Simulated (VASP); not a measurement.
These are PBE GGA, VASP's PBE PAW potentials (set 64) (plane waves; VASP 6.6.1) values and carry that method's errors.

The input files of a VASP run:

### KPOINTS
```
Automatic
0
gamma
6 6 6
```

**INCAR**
```
ALGO = Normal
EDIFF = 1E-6
ENCUT = 400
GGA = PE
ISIF = 2
ISMEAR = 0
LASPH = .True.
LCHARG = .False.
LMAXMIX = 4
LREAL = .False.
LWAVE = .False.
NELM = 100
PREC = Accurate
SIGMA = 0.05
SYSTEM = MgSe
```

POSCAR:
```
MgSe
1
    0.0000000000     2.7300000000     2.7300000000
    2.7300000000     0.0000000000     2.7300000000
    2.7300000000     2.7300000000     0.0000000000
Mg Se
1 1
Direct
  0.0000000000   0.0000000000   0.0000000000
  0.5000000000   0.5000000000   0.5000000000
```

POTCAR, in this order: Mg Se (PBE.64 set). Program: vasp_std.

What VASP printed:

**OUTCAR**
```
 ion  position               nearest neighbor table
   1  0.000  0.000  0.000-   2 2.73   2 2.73   2 2.73   2 2.73   2 2.73   2 2.73
   2  0.500  0.500  0.500-   1 2.73   1 2.73   1 2.73   1 2.73   1 2.73   1 2.73
  LATTYP: Found a face centered cubic cell.
 ALAT       =     5.4600000000
 Subroutine PRICEL returns:
 Original cell was already a primitive cell.
 Subroutine GETGRP returns: Found 48 space group operations
The static configuration has the point symmetry O_h .
The dynamic configuration has the point symmetry O_h .
 Subroutine INISYM returns: Found 48 space group operations
 Subroutine IBZKPT returns following result:
 Found     16 irreducible k-points:

 Following reciprocal coordinates:
            Coordinates               Weight
  0.000000  0.000000  0.000000      1.000000
  0.166667  0.000000  0.000000      8.000000
  0.333333  0.000000  0.000000      8.000000
  0.500000  0.000000  0.000000      4.000000
  0.166667  0.166667  0.000000      6.000000
  0.333333  0.166667  0.000000     24.000000
  0.500000  0.166667  0.000000     24.000000
 -0.333333  0.166667  0.000000     24.000000
 -0.166667  0.166667  0.000000     12.000000
...
```

File OSZICAR:
```
       N       E                     dE             d eps       ncg     rms          rms(c)
DAV:   1     0.200789882915E+02    0.20079E+02   -0.30837E+03   272   0.645E+02
DAV:   2    -0.705993290537E+01   -0.27139E+02   -0.25926E+02   344   0.914E+01
DAV:   3    -0.778068461514E+01   -0.72075E+00   -0.72075E+00   280   0.217E+01
DAV:   4    -0.778358371525E+01   -0.28991E-02   -0.28991E-02   416   0.158E+00
DAV:   5    -0.778358460202E+01   -0.88677E-06   -0.88677E-06   304   0.271E-02    0.299E+00
DAV:   6    -0.752425163677E+01    0.25933E+00   -0.54326E-01   272   0.347E+00    0.191E+00
DAV:   7    -0.748097924812E+01    0.43272E-01   -0.23260E-01   336   0.241E+00    0.947E-01
DAV:   8    -0.748059344361E+01    0.38580E-03   -0.90183E-03   280   0.698E-01    0.212E-01
DAV:   9    -0.748056273428E+01    0.30709E-04   -0.11704E-04   336   0.829E-02    0.125E-01
DAV:  10    -0.748058364928E+01   -0.20915E-04   -0.15734E-04   328   0.707E-02    0.282E-02
DAV:  11    -0.748057803593E+01    0.56133E-05   -0.23439E-05   320   0.239E-02    0.104E-02
DAV:  12    -0.748057816571E+01   -0.12978E-06   -0.24220E-06   256   0.902E-03
   1 F= -.74805782E+01 E0= -.74805782E+01  d E =-.841174E-15
```

### OUTCAR
```
------------------------ aborting loop because EDIFF is reached ----------------------------------------
  FORCE on cell =-STRESS in cart. coord.  units (eV):
  Direction    XX          YY          ZZ          XY          YZ          ZX
  --------------------------------------------------------------------------------------
  Total        0.4030465      0.4030465      0.4030465      0.0000000      0.0000000      0.0000000
  in kB       15.8689342     15.8689342     15.8689342      0.0000000      0.0000000      0.0000000
  external PRESSURE =      15.8689342 kB  Pullay stress =       0.0000000 kB
  volume of cell :       40.69
      direct lattice vectors                 reciprocal lattice vectors
     0.000000000  2.730000000  2.730000000    -0.183150183  0.183150183  0.183150183
     2.730000000  0.000000000  2.730000000     0.183150183 -0.183150183  0.183150183
     2.730000000  2.730000000  0.000000000     0.183150183  0.183150183 -0.183150183
 POSITION                                       TOTAL-FORCE (eV/Angst)
 -----------------------------------------------------------------------------------
      0.00000      0.00000      0.00000        -0.000000      0.000000      0.000000
      2.73000      2.73000      2.73000         0.000000     -0.000000     -0.000000
 -----------------------------------------------------------------------------------
    total drift:                                0.000000      0.000000      0.000000
  FREE ENERGIE OF THE ION-ELECTRON SYSTEM (eV)
  ---------------------------------------------------
  free  energy   TOTEN  =        -7.4805781657 eV

  energy  without entropy=       -7.4805781657  energy(sigma->0) =       -7.48057817
```
(Selected blocks of OUTCAR.)

### OUTCAR
```
 val. band max:        3.1902325879   @ k =   0.0000   0.0000   0.0000

 cond. band min:       4.9808428251   @ k =   0.5000   0.5000   0.0000


 Fermi energy:         3.4493993467

 k-point     1 :       0.0000    0.0000    0.0000
  band No.  band energies     occupation
      1      -9.7263      2.00000
      2       3.1902      2.00000
      3       3.1902      2.00000
      4       3.1902      2.00000
      5       5.7529      0.00000
      6      10.6015      0.00000
      7      10.6015      0.00000
      8      10.6015      0.00000

 k-point     2 :       0.1667    0.0000    0.0000
  band No.  band energies     occupation
      1      -9.4966      2.00000
      2       1.3664      2.00000
      3       3.0235      2.00000
      4       3.0235      2.00000
      5       7.0562      0.00000
      6      10.3171      0.00000
      7      10.7733      0.00000
      8      10.7733      0.00000

 k-point     3 :       0.3333    0.0000    0.0000
  band No.  band energies     occupation
      1      -8.9525      2.00000
      2      -0.8104      2.00000
      3       2.7376      2.00000
      4       2.7376      2.00000
      5       7.1924      0.00000
      6       9.7287      0.00000
      7       9.7287      0.00000
      8      11.7334      0.00000

 k-point     4 :       0.5000    0.0000    0.0000
  band No.  band energies     occupation
      1      -8.6158      2.00000
      2      -1.7359      2.00000
      3       2.6127      2.00000
      4       2.6127      2.00000
      5       7.0093      0.00000
      6       9.2797      0.00000
      7       9.2797      0.00000
      8      11.7771      0.00000

 k-point     5 :       0.1667    0.1667    0.0000
  band No.  band energies     occupation
      1      -9.4220      2.00000
      2       1.4601      2.00000
      3       2.6194      2.00000
      4       2.6194      2.00000
      5       7.6382      0.00000
      6       9.1517      0.00000
      7      10.1124      0.00000
...
```

The compound is MgSe in the rock salt structure. The cell was not relaxed at this level.
